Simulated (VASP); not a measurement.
# Gap, carriers and strain in BiB (F-43m), part 3 of 8

Wanted: where the band edges of BiB lie, how heavy the carriers are and how strain moves the gap. The cell is generated by rule, not measured, and may not be a known phase.

VASP 6.6.1, plane waves and PAW; the level of theory is named at each step.

So far, least gap on mesh and path (eV): step 3 (bands on a dense mesh, PBE) 0.537; step 5 (bands with spin-orbit coupling, PBE, spin-orbit coupling) 0.343.

## Step 6: Effective masses with spin-orbit coupling

Level of this step: PBE, spin-orbit coupling; plane waves and PAW (B, Bi_d); invented cell (VASP).

The masses are taken again with the coupling, at the edges of the step before.

File INCAR:

```
SYSTEM = BiB
PREC = Accurate
ENCUT = 420
EDIFF = 1E-08
NELM = 100
ISMEAR = 0
SIGMA = 0.02
LREAL = .FALSE.
ALGO = Normal
GGA = PE
LNONCOLLINEAR = .TRUE.
MAGMOM = 0 0 0 0 0 0
NBANDS = 30
GGA_COMPAT = .FALSE.
LASPH = .TRUE.
LSORBIT = .TRUE.
LORBIT = 11
LWAVE = .FALSE.
LCHARG = .FALSE.
KPAR = 4
```

File POSCAR:

```
BiB
1.0
    0.0000000000      2.7135500000      2.7135500000
    2.7135500000      0.0000000000      2.7135500000
    2.7135500000      2.7135500000      0.0000000000
B Bi
1 1
Direct
    0.0000000000      0.0000000000      0.0000000000
    0.2500000000      0.2500000000      0.2500000000
```

File KPOINTS:

```
Automatic mesh
0
Gamma
10 10 10
0 0 0
```

File KPOINTS_OPT:

```
points round the band edges
26
Reciprocal
  0.0000000000   0.0000000000   0.0000000000 1
  0.0000000000   0.0000000000   0.0000000000 1
  0.0000000000  -0.0034549992  -0.0034549992 1
 -0.0000000000   0.0034549992   0.0034549992 1
 -0.0034549992   0.0000000000  -0.0034549992 1
  0.0034549992   0.0000000000   0.0034549992 1
 -0.0034549992  -0.0034549992   0.0000000000 1
  0.0034549992   0.0034549992   0.0000000000 1
  0.0000000000  -0.0129562469  -0.0129562469 1
 -0.0000000000   0.0129562469   0.0129562469 1
 -0.0129562469   0.0000000000  -0.0129562469 1
  0.0129562469   0.0000000000   0.0129562469 1
 -0.0129562469  -0.0129562469   0.0000000000 1
  0.0129562469   0.0129562469   0.0000000000 1
  0.0000000000  -0.0034549992  -0.0034549992 1
 -0.0000000000   0.0034549992   0.0034549992 1
 -0.0034549992   0.0000000000  -0.0034549992 1
  0.0034549992   0.0000000000   0.0034549992 1
 -0.0034549992  -0.0034549992   0.0000000000 1
  0.0034549992   0.0034549992   0.0000000000 1
  0.0000000000  -0.0129562469  -0.0129562469 1
 -0.0000000000   0.0129562469   0.0129562469 1
 -0.0129562469   0.0000000000  -0.0129562469 1
  0.0129562469   0.0000000000   0.0129562469 1
 -0.0129562469  -0.0129562469   0.0000000000 1
  0.0129562469   0.0129562469   0.0000000000 1
```

Potentials, in the order of the species: B and Bi_d (PBE family, release 64).

Command:

```console
$ mpirun -np 4 vasp_ncl
```

Log:

```text
[... set-up lines as in an earlier step ...]
 entering main loop
       N       E                     dE             d eps       ncg     rms          rms(c)
[... 12 cycles as in an earlier step ...]
DAV:  13    -0.964295610437E+01   -0.66763E-06   -0.19952E-06  6318   0.143E-02    0.196E-03
DAV:  14    -0.964295634166E+01   -0.23729E-06   -0.16205E-07  4968   0.412E-03    0.147E-03
DAV:  15    -0.964295644501E+01   -0.10334E-06   -0.80720E-08  4300   0.188E-03    0.197E-04
DAV:  16    -0.964295642093E+01    0.24076E-07   -0.92242E-09  4614   0.141E-03    0.867E-05
DAV:  17    -0.964295644295E+01   -0.22020E-07   -0.10400E-09  3114   0.336E-04    0.261E-05
DAV:  18    -0.964295644008E+01    0.28742E-08   -0.31298E-10  2832   0.281E-04
   1 F= -.96429564E+01 E0= -.96429564E+01  d E =-.244723E-33  mag=     0.0000    -0.0000    -0.0000
 Start KPOINTS_OPT (optional k-point list driver)
k-point batch [1-26\26]
       N       E                     dE             ncg
DAV:   1     0.150621588489E+04    0.12754E+04     1566
DAV:   2    -0.262535306168E+04   -0.41316E+04     1580
DAV:   3    -0.309049851212E+04   -0.46515E+03     1976
DAV:   4    -0.311012756050E+04   -0.19629E+02     1692
DAV:   5    -0.311077682985E+04   -0.64927E+00     2310
DAV:   6    -0.311079730556E+04   -0.20476E-01     2178
DAV:   7    -0.311079752639E+04   -0.22082E-03     2290
DAV:   8    -0.311079753169E+04   -0.53030E-05     2168
DAV:   9    -0.311079753179E+04   -0.10232E-06     2284
DAV:  10    -0.311079753179E+04   -0.10782E-08     1242
```

Run time: 41 s. Hardware: 4 MPI ranks of AMD EPYC 9R45, shared host; peak memory 1.2 GiB; 2.7 min of CPU time.

Parts of OUTCAR (step 6):

```text
   NELECT =      18.0000    total number of electrons

 E-fermi :   7.9017

 k-point     1 :       0.0000    0.0000    0.0000
  band No.  band energies     occupation
    ...
     14       6.5901      1.00000
     15       7.7384      1.00000
     16       7.7384      1.00000
     17       7.7384      1.00000
     18       7.7384      1.00000
     19       8.0812      0.00000
     20       8.0812      0.00000
     21       9.5062      0.00000
     22       9.5062      0.00000
     23      11.0051      0.00000
    ...

  Total        1.0840249      1.0840249      1.0840249     -0.0000000     -0.0000000      0.0000000
  in kB       43.4616633     43.4616633     43.4616633     -0.0000000     -0.0000000      0.0000000
  external PRESSURE =      43.4616633 kB  Pullay stress =       0.0000000 kB

 POSITION                                       TOTAL-FORCE (eV/Angst)
 -----------------------------------------------------------------------------------
      0.00000      0.00000      0.00000        -0.000000     -0.000000      0.000000
      1.35678      1.35678      1.35678         0.000000      0.000000     -0.000000
 -----------------------------------------------------------------------------------
    total drift:                               -0.000000     -0.000000     -0.000000

  FREE ENERGIE OF THE ION-ELECTRON SYSTEM (eV)
  ---------------------------------------------------
  free  energy   TOTEN  =        -9.6429564401 eV

  energy  without entropy=       -9.6429564401  energy(sigma->0) =       -9.64295644

 Spin-Orbit-Coupling matrix elements
 Ion:    1  E_soc:     -0.0000591
 Ion:    2  E_soc:     -1.3958152

 magnetization (x)
# of ion       s       p       d       tot
------------------------------------------
    1        0.000  -0.000   0.000  -0.000
    2       -0.000   0.000  -0.000   0.000
--------------------------------------------------
tot         -0.000  -0.000  -0.000  -0.000

 magnetization (y)
# of ion       s       p       d       tot
------------------------------------------
    1        0.000  -0.000   0.000  -0.000
    2       -0.000   0.000   0.000   0.000
--------------------------------------------------
tot         -0.000  -0.000   0.000  -0.000

 magnetization (z)
# of ion       s       p       d       tot
------------------------------------------
    1        0.000  -0.000   0.000  -0.000
    2       -0.000   0.000  -0.000  -0.000
--------------------------------------------------
tot         -0.000  -0.000  -0.000  -0.000

[... 9 parts as in an earlier step ...]

[... 8 further parts left out ...]
```

This step gave:

* SCF cycles: 18
* Fermi energy: 7.902 eV
* pressure: 4.346 GPa

The spin moment in the PAW sphere vanishes on all atoms.

On-site spin-orbit energy by atom:

```tsv
atom	on-site spin-orbit energy (eV)
B1	0.00
Bi2	-1.40
```

Central differences; holes have negative curvature. Effective masses along the Cartesian axes:

```tsv
edge	band from the gap	direction	step (Å⁻¹)	mass (electron masses)
VBM	-1	x	0.008	-0.2975
VBM	-2	x	0.008	-0.2975
VBM	-3	x	0.008	-0.03953
VBM	-4	x	0.008	-0.03953
VBM	-1	y	0.008	-0.2975
VBM	-2	y	0.008	-0.2975
VBM	-3	y	0.008	-0.03953
VBM	-4	y	0.008	-0.03953
VBM	-1	z	0.008	-0.2975
VBM	-2	z	0.008	-0.2975
VBM	-3	z	0.008	-0.03953
VBM	-4	z	0.008	-0.03953
VBM	-1	x	0.03	-0.2865
VBM	-2	x	0.03	-0.2865
VBM	-3	x	0.03	-0.04748
VBM	-4	x	0.03	-0.04748
VBM	-1	y	0.03	-0.2865
VBM	-2	y	0.03	-0.2865
VBM	-3	y	0.03	-0.04748
VBM	-4	y	0.03	-0.04748
VBM	-1	z	0.03	-0.2865
VBM	-2	z	0.03	-0.2865
VBM	-3	z	0.03	-0.04748
VBM	-4	z	0.03	-0.04748
CBM	1	x	0.008	0.03884
CBM	2	x	0.008	0.03884
CBM	1	y	0.008	0.03884
CBM	2	y	0.008	0.03884
CBM	1	z	0.008	0.03884
CBM	2	z	0.008	0.03884
CBM	1	x	0.03	0.04623
CBM	2	x	0.03	0.04623
CBM	1	y	0.03	0.04623
CBM	2	y	0.03	0.04623
CBM	1	z	0.03	0.04623
CBM	2	z	0.03	0.04623
```

(Part 3 of 8 ends here.)

[Lines on the potential files, build, host, timing and source positions are cut from VASP's logs without a mark.]

[Logs are printed without paths, hosts, clocks, repeated set-up lines and the standing remarks that a program may print on its own settings, such as how far it seeks lower states.]

[Hosts, paths, dates, database ids (printed as entryN), source tags and the programs' standing remarks are cut or masked in the printed files.]

[In band tables of VASP the shares of atoms and orbitals are scaled to a sum of 1 inside the atoms' spheres.]
